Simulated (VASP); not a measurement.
# InBiO4 (P2/c) in VASP: single point with r2SCAN

Aim: the single point of InBiO4 with r2SCAN.

Program: VASP 6.6.1. These are calculated values, not measurements. Logs are shortened: lines on timing, memory, paths and dates and some standing lists are left out, and cuts for length are marked.

## (1) Starting point

It takes space group P2/c (No. 13, monoclinic). The conventional cell has a = 5.008 Å, b = 5.979 Å, c = 5.481 Å, α = 90.00°, β = 91.70°, γ = 90.00°. Around In (site symmetry 2) lie 6 O at 2.17 to 2.23 Å. Bi (site symmetry 2) is surrounded by 6 O at 2.09 to 2.21 Å. O (site symmetry 1) is surrounded by 1 Bi at 2.09 Å and 2 In at 2.17 to 2.23 Å. O (site symmetry 1) is surrounded by 2 Bi at 2.17 to 2.21 Å and 1 In at 2.19 Å.

The cell was built by a generator and needn't be a form met in nature.

## (2) Single point, r2SCAN

Contents of INCAR:

```
SYSTEM = InBiO4
PREC     = Accurate       ! precision mode
ENCUT    = 520            ! plane-wave cutoff, eV
EDIFF    = 1E-6           ! SCF threshold, eV
ISMEAR   = 0              ! smearing method
SIGMA    = 0.1            ! smearing width, eV
LREAL    = .False.        ! projectors in reciprocal space
LASPH    = .True.         ! aspherical terms in the spheres
NELM     = 150            ! most SCF steps
ALGO     = Normal         ! electronic algorithm
ISIF     = 2              ! what is computed and relaxed
LWAVE    = .False.        ! write WAVECAR
LCHARG   = .False.        ! write CHGCAR
METAGGA  = R2SCAN         ! meta-GGA
LMIXTAU  = .True.       
NBANDS   = 64             ! bands
KPAR     = 8
```

Contents of KPOINTS:

```
regular mesh
0
Gamma
  6 6 6
  0 0 0
```

Contents of POSCAR:

```
InBiO4
1.0
    5.0084230000      0.0000000000      0.0000000000
    0.0000000000      5.9785100000      0.0000000000
   -0.1622490000      0.0000000000      5.4790340000
In Bi O
2 2 8
Direct
    0.5000000000      0.6714620000      0.2500000000
    0.5000000000      0.3285380000      0.7500000000
    0.0000000000      0.8260920000      0.7500000000
    0.0000000000      0.1739080000      0.2500000000
    0.2661640000      0.6026620000      0.9195950000
    0.7338360000      0.6026620000      0.5804050000
    0.2292490000      0.9008780000      0.4306110000
    0.7707510000      0.9008780000      0.0693890000
    0.7338360000      0.3973380000      0.0804050000
    0.2661640000      0.3973380000      0.4195950000
    0.7707510000      0.0991220000      0.5693890000
    0.2292490000      0.0991220000      0.9306110000
```

Potentials or basis: VASP PAW PBE potentials, release 64 (In_d, Bi_d, O).

On the command line:

```
$ cat potpaw_PBE.64/In_d/POTCAR potpaw_PBE.64/Bi_d/POTCAR potpaw_PBE.64/O/POTCAR > POTCAR
$ mpirun -np 8 vasp_std > vasp.out
```

OUTCAR:

```text
SYSTEM = InBiO4
   PREC = Accurate
   ENCUT = 520
   EDIFF = 1E-6
   ISMEAR = 0
   LREAL = .False.
   LASPH = .True.
   NELM = 150
   ISIF = 2
   METAGGA = R2SCAN

 ion  position               nearest neighbor table
   1  0.500  0.671  0.250-   5 2.17   6 2.17   7 2.19   8 2.19   9 2.23  10 2.23   2 3.42   2 3.42
                             3 3.77   3 3.77   3 3.88   3 3.88   4 3.89   4 3.89   4 3.91   4 3.91
   2  0.500  0.329  0.750-   9 2.17  10 2.17  11 2.19  12 2.19   5 2.23   6 2.23   1 3.42   1 3.42
                             4 3.77   4 3.77   4 3.88   4 3.88   3 3.89   3 3.89   3 3.91   3 3.91
   3  0.000  0.826  0.750-   5 2.09   6 2.09   7 2.17   8 2.17  11 2.21  12 2.21   4 3.44   4 3.44
                             1 3.77   1 3.77   1 3.88   1 3.88   2 3.89   2 3.89   2 3.91   2 3.91
   4  0.000  0.174  0.250-   9 2.09  10 2.09  11 2.17  12 2.17   7 2.21   8 2.21   3 3.44   3 3.44
                             2 3.77   2 3.77   2 3.88   2 3.88   1 3.89   1 3.89   1 3.91   1 3.91
   5  0.266  0.603  0.920-   3 2.09   1 2.17   2 2.23
   6  0.734  0.603  0.580-   3 2.09   1 2.17   2 2.23
   7  0.229  0.901  0.431-   3 2.17   1 2.19   4 2.21
   8  0.771  0.901  0.069-   3 2.17   1 2.19   4 2.21
   9  0.734  0.397  0.080-   4 2.09   2 2.17   1 2.23
  10  0.266  0.397  0.420-   4 2.09   2 2.17   1 2.23
  11  0.771  0.099  0.569-   4 2.17   2 2.19   3 2.21
  12  0.229  0.099  0.931-   4 2.17   2 2.19   3 2.21

  LATTYP: Found a simple monoclinic cell.
 ALAT       =     5.0084230000
 B/A-ratio  =     1.1936911080
 C/A-ratio  =     1.0944434584
 COS(beta)  =    -0.0295997265

  Lattice vectors:

 A1 = (   5.0084230000,   0.0000000000,   0.0000000000)
 A2 = (   0.0000000000,   5.9785100000,   0.0000000000)
 A3 = (  -0.1622490000,   0.0000000000,   5.4790340000)

Analysis of symmetry for initial positions (statically):
=====================================================================
 Subroutine PRICEL returns:
 Original cell was already a primitive cell.

 Routine SETGRP: Setting up the symmetry group for a
 simple monoclinic supercell.

 Subroutine GETGRP returns: Found  4 space group operations
 (whereof  2 operations were pure point group operations)
 out of a pool of  4 trial point group operations.

The static configuration has the point symmetry S_2 .
 The point group associated with its full space group is C_2h.

Analysis of symmetry for dynamics (positions and initial velocities):
=====================================================================
 Subroutine PRICEL returns:
 Original cell was already a primitive cell.

 Routine SETGRP: Setting up the symmetry group for a
 simple monoclinic supercell.

 Subroutine GETGRP returns: Found  4 space group operations
 (whereof  2 operations were pure point group operations)
 out of a pool of  4 trial point group operations.

The dynamic configuration has the point symmetry S_2 .
 The point group associated with its full space group is C_2h.

 Subroutine INISYM returns: Found  4 space group operations
 (whereof  2 operations are pure point group operations),
 and found     1 'primitive' translations

----------------------------------------------------------------------------------------

                                     Primitive cell

  volume of cell :     164.0582

  direct lattice vectors                    reciprocal lattice vectors
     5.008423000  0.000000000  0.000000000     0.199663647  0.000000000  0.005912580
     0.000000000  5.978510000  0.000000000     0.000000000  0.167265757  0.000000000
    -0.162249000  0.000000000  5.479034000     0.000000000  0.000000000  0.182513925

  length of vectors
     5.008423000  5.978510000  5.481435789     0.199751171  0.167265757  0.182513925

  position of ions in fractional coordinates (direct lattice)
     0.500000000  0.671462000  0.250000000
     0.500000000  0.328538000  0.750000000
     0.000000000  0.826092000  0.750000000
     0.000000000  0.173908000  0.250000000
     0.266164000  0.602662000  0.919595000
     0.733836000  0.602662000  0.580405000
     0.229249000  0.900878000  0.430611000
     0.770751000  0.900878000  0.069389000
     0.733836000  0.397338000  0.080405000
     0.266164000  0.397338000  0.419595000
     0.770751000  0.099122000  0.569389000
     0.229249000  0.099122000  0.930611000

[... 26 lines left out ...]
     0.033277274  0.000000000  0.000985430     0.166666667  0.000000000 -0.000000000
     0.000000000  0.027877626  0.000000000     0.000000000  0.166666667  0.000000000
     0.000000000  0.000000000  0.030418987     0.000000000  0.000000000  0.166666667

  Length of vectors
     0.033291862  0.027877626  0.030418987

  Shift w.r.t. Gamma in fractional coordinates (k-lattice)
     0.000000000  0.000000000  0.000000000

 Subroutine IBZKPT returns following result:
 ===========================================

 Found     80 irreducible k-points:

 Following reciprocal coordinates:
            Coordinates               Weight
  0.000000  0.000000  0.000000      1.000000
  0.166667  0.000000  0.000000      2.000000
  0.333333  0.000000  0.000000      2.000000
  0.500000  0.000000  0.000000      1.000000
  0.000000  0.166667  0.000000      2.000000
  0.166667  0.166667  0.000000      4.000000
[... 16 lines left out ...]
  0.000000  0.166667  0.166667      4.000000
  0.166667  0.166667  0.166667      4.000000
 [... further k-points ...]
   k-points           NKPTS =     80   k-points in BZ     NKDIM =     80   number of bands    NBANDS=     64
   number of dos      NEDOS =    301   number of ions     NIONS =     12
   total plane-waves  NPLWV =  80640
   dimension x,y,z NGX =    40 NGY =   48 NGZ =   42
   dimension x,y,z NGXF=    80 NGYF=   96 NGZF=   84
   ions per type =               2   2   8
   NGX,Y,Z   is equivalent  to a cutoff of  13.28, 13.35, 12.74 a.u.
   NGXF,Y,Z  is equivalent  to a cutoff of  26.55, 26.69, 25.48 a.u.
 SYSTEM =  InBiO4
   PREC   = accura    normal or accurate (medium, high low for compatibility)
   ISTART =      0    job   : 0-new  1-cont  2-samecut
   ICHARG =      2    charge: 1-file 2-atom 10-const
   ISPIN  =      1    spin polarized calculation?
   LNONCOLLINEAR =      F non collinear calculations
   LSORBIT =      F    spin-orbit coupling
   LASPH  =      T    aspherical Exc in radial PAW
   ENCUT  =  520.0 eV  38.22 Ry    6.18 a.u.   9.31 11.12 10.19*2*pi/ulx,y,z
   NELM   =    150;   NELMIN=  2; NELMDL= -5     # of ELM steps
   EDIFF  = 0.1E-05   stopping-criterion for ELM
   LREAL  =      F    real-space projection
   EDIFFG = 0.1E-04   stopping-criterion for IOM
   NSW    =      0    number of steps for IOM
   IBRION =     -1    ionic relax: 0-MD 1-quasi-New 2-CG
   NFREE  =      0    steps in history (QN), initial steepest desc. (CG)
   ISIF   =      2    stress and relaxation
   ISYM   =      2    0-nonsym 1-usesym 2-fastsym
   POTIM  = 0.5000    time-step for ionic-motion
   TEBEG  =    0.0;   TEEND  =   0.0 temperature during run
   PSTRESS=    0.0 pullay stress
   NELECT =     104.0000    total number of electrons
   NUPDOWN=      -1.0000    fix difference up-down
   EMIN   =  10.00;   EMAX   =-10.00  energy-range for DOS
   EFERMI =   0.00;   METHOD = LEGACY
   ISMEAR =     0;   SIGMA  =   0.10  broadening in eV -4-tet -1-fermi 0-gaus
   EFERMI_NEDOS =   21; number of points for ismear=-14 and -15
   IALGO  =     38    algorithm
   IMIX   =      4    mixing-type and parameters
     AMIX     =   0.40;   BMIX     =  1.00
     AMIX_MAG =   1.60;   BMIX_MAG =  1.00
  volume/ion in A,a.u.               =      13.67        92.26
  Fermi-wavevector in a.u.,A,eV,Ry     =   1.406328  2.657575 26.909037  1.977758
  Thomas-Fermi vector in A             =   2.528699
   LORBIT       =      0    0 simple, 1 ext, 2 COOP (PROOUT), +10 PAW based schemes
   METAGGA = R2SCAN    functional components
   LHFCALC =     F    Hartree Fock is set to
   AEXX    =    0.0000 exact exchange contribution
   IVDW    =     0    specifies the selected vdW correction
   LEPSILON=     F    determine dielectric tensor
   LRPA    =     F    only Hartree local field effects (RPA)
 non-spin polarized calculation
 Gauss-broadening in eV      SIGMA  =   0.10
  energy-cutoff  :      520.00
  volume of cell :      164.06
 maximum number of plane-waves:      4438
 NGX is ok and might be reduce to    40
   NGX = 19   NGY = 23   NGZ = 21

 number of electron     103.9999998 magnetization

 Free energy of the ion-electron system (eV)
  ---------------------------------------------------
  ext. energy  EPLUGINS =         0.00000000
  ---------------------------------------------------
  free energy    TOTEN  =      -225.41827612 eV

  energy without entropy =     -225.41658580  energy(sigma->0) =     -225.41743096

 E-fermi :   4.1574     XC(G=0): -11.4008

 val. band max:        4.0371975128   @ k =   0.0000   0.5000   0.1667
 cond. band min:       4.5667094665   @ k =   0.0000   0.1667   0.0000
 fundamental gap:      0.5295119537
 Fermi energy:         4.1574197380

 k-point     1 :       0.0000    0.0000    0.0000
  band No.  band energies     occupation
      1     -18.7200      2.00000
      2     -18.6611      2.00000
      3     -18.6003      2.00000
      4     -18.4402      2.00000
      5     -18.2547      2.00000
      6     -18.1842      2.00000
[... 1597 lines left out ...]
     63      14.3821      0.00000
     64      15.2970      0.00000

 [... further k-points ...]

------------------------ aborting loop because EDIFF is reached ----------------------------------------

  FORCE on cell =-STRESS in cart. coord.  units (eV):
  Direction    XX          YY          ZZ          XY          YZ          ZX
  --------------------------------------------------------------------------------------
  -------------------------------------------------------------------------------------
  Total       -5.9494941     -6.1869827     -6.4225765      0.0000000      0.0000000     -0.1720943
  in kB      -58.1022116    -60.4215037    -62.7222913      0.0000000      0.0000000     -1.6806566
  external PRESSURE =     -60.4153355 kB  Pullay stress =       0.0000000 kB

 VOLUME and BASIS-vectors are now :
 -----------------------------------------------------------------------------
  energy-cutoff  :      520.00
  volume of cell :      164.06
      direct lattice vectors                 reciprocal lattice vectors
     5.008423000  0.000000000  0.000000000     0.199663647  0.000000000  0.005912580
     0.000000000  5.978510000  0.000000000     0.000000000  0.167265757  0.000000000
    -0.162249000  0.000000000  5.479034000     0.000000000  0.000000000  0.182513925

 POSITION                                       TOTAL-FORCE (eV/Angst)
 -----------------------------------------------------------------------------------
      2.46365      4.01434      1.36976        -0.000000     -0.062882      0.000000
      2.38252      1.96417      4.10928         0.000000      0.062882      0.000000
     -0.12169      4.93880      4.10928         0.000000     -0.026597      0.000000
     -0.04056      1.03971      1.36976         0.000000      0.026597      0.000000
      1.18386      3.60302      5.03849        -0.040503      0.167550     -0.079046
      3.58119      3.60302      3.18006         0.040503      0.167550      0.079046
      1.07831      5.38591      2.35933        -0.174284      0.010814      0.015217
      3.84899      5.38591      0.38018         0.174284      0.010814     -0.015217
      3.66232      2.37549      0.44054         0.040503     -0.167550      0.079046
      1.26498      2.37549      2.29898        -0.040503     -0.167550     -0.079046
      3.76786      0.59260      3.11970         0.174284     -0.010814     -0.015217
      0.99719      0.59260      5.09885        -0.174284     -0.010814      0.015217
 -----------------------------------------------------------------------------------
    total drift:                                0.000000      0.000000      0.000000

  FREE ENERGIE OF THE ION-ELECTRON SYSTEM (eV)
  ---------------------------------------------------
  free  energy   TOTEN  =      -225.4182761222 eV

  energy  without entropy=     -225.4165857960  energy(sigma->0) =     -225.41743096
```

Run time: 4.6 min. Hardware: 8 MPI ranks of Intel Xeon 6975P-C (Granite Rapids), shared host; peak memory 0.79 GiB.

What came out:

- Free energy: -225.4183 eV
- Pressure: -6.0 GPa
- Largest force: 0.190 eV/Å
- Band gap on the k mesh: none (metal or under the smearing width)

Forces on the atoms (eV/Å):
```
In   0.000 -0.063  0.000
In   0.000  0.063  0.000
Bi   0.000 -0.027  0.000
Bi   0.000  0.027  0.000
O   -0.041  0.168 -0.079
O    0.041  0.168  0.079
O   -0.174  0.011  0.015
O    0.174  0.011 -0.015
O    0.041 -0.168  0.079
O   -0.041 -0.168 -0.079
O    0.174 -0.011 -0.015
O   -0.174 -0.011  0.015
```

Caveat: the PAW data sets were made with another functional, which shifts forces and pressure a little; spin-orbit coupling is left out, which moves the levels of the heavy elements.
